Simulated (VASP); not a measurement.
# ErPt3 (Pm-3m) in VASP: single point with PBEsol

Aim: the single point of ErPt3 with PBEsol.

Everything below comes from runs of VASP 6.6.1. Logs are shortened: lines on timing, memory, paths and dates and some standing lists are left out, and cuts for length are marked.

## Step 1: The cell of the first run

Symmetry: Pm-3m, No. 221, cubic system. Conventional cell: a = 4.047 Å, b = 4.047 Å, c = 4.047 Å, α = 90.00°, β = 90.00°, γ = 90.00°. Within 3.8 Å of Er (site symmetry m-3m) lie 12 Pt at 2.86 Å. Pt (site symmetry 4/mmm) has 4 Er at 2.86 Å and 8 Pt at 2.86 Å within 3.8 Å.

## Step 2: Single point, PBEsol, collinear spin, ferromagnetic start

File POSCAR:

```
ErPt3
1.0
    4.0474699429      0.0000000000      0.0000000000
    0.0000000000      4.0474699429      0.0000000000
    0.0000000000      0.0000000000      4.0474699429
Er Pt
1 3
Direct
    0.0000000000      0.0000000000      0.0000000000
    0.0000000000      0.5000000000      0.5000000000
    0.5000000000      0.5000000000      0.0000000000
    0.5000000000      0.0000000000      0.5000000000
```

File INCAR.step1:

```
ALGO = Normal
EDIFF = 1E-7
ENCUT = 520
GGA = PS
ISIF = 2
ISMEAR = 0
ISPIN = 2
LASPH = T
LCHARG = T
LMAXMIX = 6
LREAL = F
LWAVE = F
MAGMOM = 3.08 0 0 0
NBANDS = 38
NELM = 150
PREC = Accurate
SIGMA = 0.05
```

File KPOINTS.step1:

```
k-points
0
Gamma
  8 8 8
```

File INCAR.step2:

```
ALGO = Normal
EDIFF = 1E-7
ENCUT = 520
GGA = PS
ICHARG = 11
ISIF = 2
ISMEAR = -5
ISPIN = 2
LASPH = T
LCHARG = F
LMAXMIX = 6
LORBIT = 10
LREAL = F
LWAVE = F
MAGMOM = 3.08 0 0 0
NEDOS = 2001
NELM = 150
PREC = Accurate
SIGMA = 0.05
```

File KPOINTS.step2:

```
k-points
0
Gamma
  12 12 12
```

Potentials or basis: VASP PAW PBE potentials, release 64 (Er, Pt).

Started as:

```
$ cat potpaw_PBE.64/Er/POTCAR potpaw_PBE.64/Pt/POTCAR > POTCAR
$ cp INCAR.step1 INCAR
$ cp KPOINTS.step1 KPOINTS
$ mpirun -np 1 vasp_std > vasp.out
$ cp INCAR.step2 INCAR
$ cp KPOINTS.step2 KPOINTS
$ mpirun -np 1 vasp_std > vasp.out
```

OUTCAR:

```text
EDIFF = 1E-7
   ENCUT = 520
   GGA = PS
   ICHARG = 11
   ISIF = 2
   ISMEAR = -5
   ISPIN = 2
   LASPH = T
   LORBIT = 10
   LREAL = F
   NELM = 150
   PREC = Accurate

 ion  position               nearest neighbor table
   1  0.000  0.000  0.000-   2 2.86   3 2.86   4 2.86   2 2.86   4 2.86   2 2.86   3 2.86   2 2.86
                             3 2.86   4 2.86   4 2.86   3 2.86
   2  0.000  0.500  0.500-   1 2.86   3 2.86   4 2.86   1 2.86   3 2.86   1 2.86   4 2.86   1 2.86
                             3 2.86   4 2.86   3 2.86   4 2.86
   3  0.500  0.500  0.000-   1 2.86   2 2.86   4 2.86   2 2.86   4 2.86   1 2.86   4 2.86   4 2.86
                             1 2.86   2 2.86   2 2.86   1 2.86
   4  0.500  0.000  0.500-   1 2.86   2 2.86   3 2.86   1 2.86   3 2.86   2 2.86   3 2.86   3 2.86
                             1 2.86   2 2.86   1 2.86   2 2.86

  LATTYP: Found a simple cubic cell.
 ALAT       =     4.0474699429

  Lattice vectors:

 A1 = (   4.0474699429,   0.0000000000,   0.0000000000)
 A2 = (   0.0000000000,   4.0474699429,   0.0000000000)
 A3 = (   0.0000000000,   0.0000000000,   4.0474699429)

Analysis of symmetry for initial positions (statically):
=====================================================================
 Subroutine PRICEL returns:
 Original cell was already a primitive cell.

 Routine SETGRP: Setting up the symmetry group for a
 simple cubic supercell.

 Subroutine GETGRP returns: Found 48 space group operations
 (whereof 48 operations were pure point group operations)
 out of a pool of 48 trial point group operations.

The static configuration has the point symmetry O_h .

Analysis of symmetry for dynamics (positions and initial velocities):
=====================================================================
 Subroutine PRICEL returns:
 Original cell was already a primitive cell.

 Routine SETGRP: Setting up the symmetry group for a
 simple cubic supercell.

 Subroutine GETGRP returns: Found 48 space group operations
 (whereof 48 operations were pure point group operations)
 out of a pool of 48 trial point group operations.

The dynamic configuration has the point symmetry O_h .

Analysis of structural, dynamic, and magnetic symmetry:
=====================================================================
 Subroutine PRICEL returns:
 Original cell was already a primitive cell.

 Routine SETGRP: Setting up the symmetry group for a
 simple cubic supercell.

 Subroutine GETGRP returns: Found 48 space group operations
 (whereof 48 operations were pure point group operations)
 out of a pool of 48 trial point group operations.

The overall configuration has the point symmetry O_h .

 Subroutine INISYM returns: Found 48 space group operations
 (whereof 48 operations are pure point group operations),
 and found     1 'primitive' translations

----------------------------------------------------------------------------------------

                                     Primitive cell

  volume of cell :      66.3057

  direct lattice vectors                    reciprocal lattice vectors
     4.047469943  0.000000000  0.000000000     0.247067925  0.000000000  0.000000000
     0.000000000  4.047469943  0.000000000     0.000000000  0.247067925  0.000000000
     0.000000000  0.000000000  4.047469943     0.000000000  0.000000000  0.247067925

  length of vectors
     4.047469943  4.047469943  4.047469943     0.247067925  0.247067925  0.247067925

  position of ions in fractional coordinates (direct lattice)
     0.000000000  0.000000000  0.000000000
     0.000000000  0.500000000  0.500000000
     0.500000000  0.500000000  0.000000000
     0.500000000  0.000000000  0.500000000

  ion indices of the primitive-cell ions
   primitive index   ion index
                 1           1
                 2           2
                 3           3
                 4           4

----------------------------------------------------------------------------------------

[... 23 lines left out ...]

 Found     84 irreducible k-points:

 Following reciprocal coordinates:
            Coordinates               Weight
  0.000000  0.000000  0.000000      1.000000
  0.083333  0.000000  0.000000      6.000000
  0.166667  0.000000  0.000000      6.000000
  0.250000  0.000000  0.000000      6.000000
  0.333333  0.000000  0.000000      6.000000
  0.416667  0.000000  0.000000      6.000000
[... 16 lines left out ...]
  0.333333  0.333333  0.000000     12.000000
  0.416667  0.333333  0.000000     24.000000
 [... further k-points ...]
   k-points           NKPTS =     84   k-points in BZ     NKDIM =     84   number of bands    NBANDS=     33
   number of dos      NEDOS =   2001   number of ions     NIONS =      4
   total plane-waves  NPLWV =  27000
   dimension x,y,z NGX =    30 NGY =   30 NGZ =   30
   dimension x,y,z NGXF=    60 NGYF=   60 NGZF=   60
   ions per type =               1   3
   NGX,Y,Z   is equivalent  to a cutoff of  12.32, 12.32, 12.32 a.u.
   NGXF,Y,Z  is equivalent  to a cutoff of  24.64, 24.64, 24.64 a.u.
 SYSTEM =  unknown system
   PREC   = accura    normal or accurate (medium, high low for compatibility)
   ISTART =      0    job   : 0-new  1-cont  2-samecut
   ICHARG =     11    charge: 1-file 2-atom 10-const
   ISPIN  =      2    spin polarized calculation?
   LNONCOLLINEAR =      F non collinear calculations
   LSORBIT =      F    spin-orbit coupling
   LASPH  =      T    aspherical Exc in radial PAW
   ENCUT  =  520.0 eV  38.22 Ry    6.18 a.u.   7.53  7.53  7.53*2*pi/ulx,y,z
   NELM   =    150;   NELMIN=  2; NELMDL=  0     # of ELM steps
   EDIFF  = 0.1E-06   stopping-criterion for ELM
   LREAL  =      F    real-space projection
   EDIFFG = 0.1E-05   stopping-criterion for IOM
   NSW    =      0    number of steps for IOM
   IBRION =     -1    ionic relax: 0-MD 1-quasi-New 2-CG
   NFREE  =      0    steps in history (QN), initial steepest desc. (CG)
   ISIF   =      2    stress and relaxation
   ISYM   =      2    0-nonsym 1-usesym 2-fastsym
   POTIM  = 0.5000    time-step for ionic-motion
   TEBEG  =    0.0;   TEEND  =   0.0 temperature during run
   PSTRESS=    0.0 pullay stress
   NELECT =      52.0000    total number of electrons
   NUPDOWN=      -1.0000    fix difference up-down
   EMIN   =  10.00;   EMAX   =-10.00  energy-range for DOS
   EFERMI =   0.00;   METHOD = LEGACY
   ISMEAR =    -5;   SIGMA  =   0.05  broadening in eV -4-tet -1-fermi 0-gaus
   EFERMI_NEDOS =   21; number of points for ismear=-14 and -15
   IALGO  =     38    algorithm
   IMIX   =      4    mixing-type and parameters
     AMIX     =   0.40;   BMIX     =  1.00
     AMIX_MAG =   1.60;   BMIX_MAG =  1.00
  volume/ion in A,a.u.               =      16.58       111.86
  Fermi-wavevector in a.u.,A,eV,Ry     =   1.509706  2.852930 31.010555  2.279211
  Thomas-Fermi vector in A             =   2.619993
   LORBIT       =     10    0 simple, 1 ext, 2 COOP (PROOUT), +10 PAW based schemes
   GGA     = PS    functional components
   LHFCALC =     F    Hartree Fock is set to
   AEXX    =    0.0000 exact exchange contribution
   IVDW    =     0    specifies the selected vdW correction
   LEPSILON=     F    determine dielectric tensor
   LRPA    =     F    only Hartree local field effects (RPA)
 spin polarized calculation
 Fermi weights with tetrahedron method with Bloechl corrections
  energy-cutoff  :      520.00
  volume of cell :       66.31
 maximum number of plane-waves:      1804

 number of electron      51.9999982 magnetization       3.0004211

 Free energy of the ion-electron system (eV)
  ---------------------------------------------------
  ext. energy  EPLUGINS =         0.00000000
  ---------------------------------------------------
  free energy    TOTEN  =       -29.77916597 eV

  energy without entropy =      -29.77916597  energy(sigma->0) =      -29.77916597

 E-fermi :   8.3363     XC(G=0): -13.2202

 val. band max:        8.3847037277   @ k =   0.3333   0.3333   0.3333
 cond. band min:       8.3305384063   @ k =   0.1667   0.1667   0.0000
 fundamental gap:     -0.0541653214
 Fermi energy:         8.3363467910

 spin component 1

 k-point     1 :       0.0000    0.0000    0.0000
  band No.  band energies     occupation
      1     -40.6240      1.00000
      2     -14.6069      1.00000
      3     -14.6069      1.00000
      4     -14.6069      1.00000
      5      -0.3494      1.00000
      6       2.5027      1.00000
[... 853 lines left out ...]
     32      12.6527      0.00000
     33      13.8741      0.00000

 [... further k-points ...]

 spin component 2

 k-point     1 :       0.0000    0.0000    0.0000
  band No.  band energies     occupation
      1     -39.4082      1.00000
      2     -13.7670      1.00000
      3     -13.7670      1.00000
      4     -13.7670      1.00000
      5      -0.2995      1.00000
      6       2.5439      1.00000
[... 853 lines left out ...]
     32      12.8855      0.00000
     33      14.0918      0.00000

 [... further k-points ...]

------------------------ aborting loop because EDIFF is reached ----------------------------------------

  FORCE on cell =-STRESS in cart. coord.  units (eV):
  Direction    XX          YY          ZZ          XY          YZ          ZX
  --------------------------------------------------------------------------------------
  -------------------------------------------------------------------------------------
  Total        0.1081050      0.1081050      0.1081050      0.0000000      0.0000000     -0.0000000
  in kB        2.6121932      2.6121932      2.6121932      0.0000000      0.0000000     -0.0000000
  external PRESSURE =       2.6121932 kB  Pullay stress =       0.0000000 kB

 VOLUME and BASIS-vectors are now :
 -----------------------------------------------------------------------------
  energy-cutoff  :      520.00
  volume of cell :       66.31
      direct lattice vectors                 reciprocal lattice vectors
     4.047469943  0.000000000  0.000000000     0.247067925  0.000000000  0.000000000
     0.000000000  4.047469943  0.000000000     0.000000000  0.247067925  0.000000000
     0.000000000  0.000000000  4.047469943     0.000000000  0.000000000  0.247067925

 POSITION                                       TOTAL-FORCE (eV/Angst)
 -----------------------------------------------------------------------------------
      0.00000      0.00000      0.00000         0.000000      0.000000      0.000000
      0.00000      2.02373      2.02373         0.000000      0.000000      0.000000
      2.02373      2.02373      0.00000         0.000000      0.000000      0.000000
      2.02373      0.00000      2.02373         0.000000      0.000000      0.000000
 -----------------------------------------------------------------------------------
    total drift:                                0.000000      0.000000     -0.000000

  FREE ENERGIE OF THE ION-ELECTRON SYSTEM (eV)
  ---------------------------------------------------
  free  energy   TOTEN  =       -29.7791659746 eV

  energy  without entropy=      -29.7791659746  energy(sigma->0) =      -29.77916597

 total charge

# of ion       s       p       d       f       tot
--------------------------------------------------
    1        2.118   5.822   0.610  11.136  19.686
    2        0.682   0.522   8.097   0.000   9.301
    3        0.682   0.522   8.097   0.000   9.301
    4        0.682   0.522   8.097   0.000   9.301
--------------------------------------------------
tot          4.164   7.389  24.900  11.136  47.589

 magnetization (x)

# of ion       s       p       d       f       tot
--------------------------------------------------
    1        0.003  -0.017   0.030   2.753   2.769
    2        0.000   0.003   0.071   0.000   0.075
    3        0.000   0.003   0.071   0.000   0.075
    4        0.000   0.003   0.071   0.000   0.075
--------------------------------------------------
tot          0.004  -0.009   0.245   2.753   2.993
```

Wall time 6.9 min (1 thread of Intel Xeon 6975P-C (Granite Rapids), shared host); peak memory 0.4 GiB.

What came out:

```yaml
Net_moment: 3.00 μB per cell
Site_moments: Er +2.77; Pt +0.07 μB
Valence_electrons_inside_the_program's_atomic_spheres: Er 19.69; Pt 9.30
```

Caveat: the magnetic or orbital state may not be the lowest; the PAW data sets were made with another functional, which shifts forces and pressure a little; spin-orbit coupling is left out, which moves the levels of the heavy elements; semilocal functionals describe open f shells poorly, which spoils levels, moments and volumes; tetrahedron occupations give inexact forces and stress in metals. The state reached can hang on the start; a lower one may exist.
